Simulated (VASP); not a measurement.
Level of theory: PBEsol GGA, VASP's PBE PAW potentials (set 64) (plane waves; VASP).

Input for VASP

POSCAR:
```
GaP
1
    0.0000000000     2.4716670615     2.4716670615
    2.4716670615    -0.0000000000     2.4716670615
    2.4716670615     2.4716670615    -0.0000000000
Ga P
1 1
Direct
  0.0000000000   1.0000000000   1.0000000000
  0.2500000000   0.2500000000   0.2500000000
```

### KPOINTS
```
Automatic mesh
0
gamma
9 9 9
0 0 0
```

INCAR:
```
# general
SYSTEM  = GaP
PREC    = Accurate
ENCUT   = 500
LREAL   = F   # projection in real space or not
LASPH   = T   # aspherical one-centre terms

# electronic loop
EDIFF   = 1E-6   # SCF stop (eV)
NELM    = 100   # most electronic steps
ALGO    = Normal
LMAXMIX = 4   # l cut-off of mixed one-centre charges

# smearing
ISMEAR  = 0
SIGMA   = 0.05   # width (eV)

# functional
GGA     = PS

# ions
IBRION  = 2
NSW     = 40
ISIF    = 3
EDIFFG  = -0.02
PSTRESS = 450

# output
LWAVE   = F
LCHARG  = F
```

POTCAR, in this order: Ga_d P (PBE.64 set). Program: vasp_std.

The run wrote:

OSZICAR:
```
       N       E                     dE             d eps       ncg     rms          rms(c)
DAV:   1     0.799481637847E+02    0.79948E+02   -0.92920E+03   950   0.218E+03
DAV:   2    -0.346093721153E+01   -0.83409E+02   -0.80632E+02   970   0.338E+02
DAV:   3    -0.919658695213E+01   -0.57356E+01   -0.57058E+01  1163   0.760E+01
DAV:   4    -0.929200397358E+01   -0.95417E-01   -0.95373E-01  1070   0.104E+01
DAV:   5    -0.929405583526E+01   -0.20519E-02   -0.20517E-02  1179   0.134E+00    0.599E+00
DAV:   6    -0.892007218715E+01    0.37398E+00   -0.52267E-01  1425   0.206E+01    0.385E+00
DAV:   7    -0.883571299636E+01    0.84359E-01   -0.21779E-01  1279   0.480E+00    0.139E+00
DAV:   8    -0.883232793892E+01    0.33851E-02   -0.19900E-02  1085   0.244E+00    0.485E-01
DAV:   9    -0.883235361089E+01   -0.25672E-04   -0.17202E-03  1182   0.761E-01    0.823E-02
DAV:  10    -0.883230760217E+01    0.46009E-04   -0.11660E-04  1156   0.111E-01    0.309E-02
DAV:  11    -0.883232095195E+01   -0.13350E-04   -0.17375E-05  1005   0.507E-02    0.754E-03
DAV:  12    -0.883232092297E+01    0.28983E-07   -0.14464E-06   862   0.182E-02
   1 F= -.35025122E+00 E0= -.35025122E+00  d E =-.350251E+00
```

OUTCAR:
```
------------------------ aborting loop because EDIFF is reached ----------------------------------------
  FORCE on cell =-STRESS in cart. coord.  units (eV):
  Direction    XX          YY          ZZ          XY          YZ          ZX
  --------------------------------------------------------------------------------------
  Total        8.4605391      8.4605391      8.4605391      0.0000000      0.0000000      0.0000000
  in kB      448.8577329    448.8577329    448.8577329      0.0000000      0.0000000      0.0000000
  external PRESSURE =      -1.1422671 kB  Pullay stress =     450.0000000 kB
  volume of cell :       30.20
      direct lattice vectors                 reciprocal lattice vectors
     0.000000000  2.471667061  2.471667061    -0.202292618  0.202292618  0.202292618
     2.471667061  0.000000000  2.471667061     0.202292618 -0.202292618  0.202292618
     2.471667061  2.471667061  0.000000000     0.202292618  0.202292618 -0.202292618
  FREE ENERGIE OF THE ION-ELECTRON SYSTEM (eV)
  ---------------------------------------------------
  free  energy   TOTEN  =        -8.8323209230 eV

  energy  without entropy=       -8.8323209230  energy(sigma->0) =       -8.83232092
  enthalpy is  TOTEN    =        -0.3502512186 eV   P V=        8.4820697044

 reached required accuracy - stopping structural energy minimisation
```
(Selected blocks of OUTCAR.)

OUTCAR:
```
 val. band max:        8.1042252355   @ k =   0.0000   0.0000   0.0000

 cond. band min:       8.8491871682   @ k =   0.4444   0.4444   0.0000


 Fermi energy:         8.4014873868

 k-point     1 :       0.0000    0.0000    0.0000
  band No.  band energies     occupation
      1      -7.3582      2.00000
      2      -7.3582      2.00000
      3      -7.3582      2.00000
      4      -7.1297      2.00000
      5      -7.1297      2.00000
      6      -7.0707      2.00000
      7       8.1042      2.00000
      8       8.1042      2.00000
      9       8.1042      2.00000
     10      11.6748      0.00000
     11      11.6748      0.00000
     12      11.6748      0.00000
     13      12.3394      0.00000

 k-point     2 :       0.1111    0.0000    0.0000
  band No.  band energies     occupation
      1      -7.4361      2.00000
      2      -7.3490      2.00000
      3      -7.3490      2.00000
      4      -7.1302      2.00000
      5      -7.1302      2.00000
      6      -6.7931      2.00000
      7       6.5167      2.00000
      8       7.7939      2.00000
      9       7.7939      2.00000
     10      11.6128      0.00000
     11      12.1050      0.00000
     12      12.1050      0.00000
     13      13.5187      0.00000

 k-point     3 :       0.2222    0.0000    0.0000
  band No.  band energies     occupation
      1      -7.5161      2.00000
      2      -7.3279      2.00000
      3      -7.3279      2.00000
      4      -7.1287      2.00000
      5      -7.1287      2.00000
      6      -6.1197      2.00000
      7       3.9306      2.00000
      8       7.2186      2.00000
      9       7.2186      2.00000
     10      11.1606      0.00000
     11      12.7298      0.00000
     12      12.7298      0.00000
     13      15.5173      0.00000

 k-point     4 :       0.3333    0.0000    0.0000
  band No.  band energies     occupation
      1      -7.5710      2.00000
      2      -7.3097      2.00000
      3      -7.3097      2.00000
...
```

The compound is GaP in the zinc blende structure. It was relaxed first under an external pressure of 45 GPa. Real GaP turns into a denser, metallic phase well below this pressure, so the cell here is a metastable one, held in zinc blende by its symmetry.
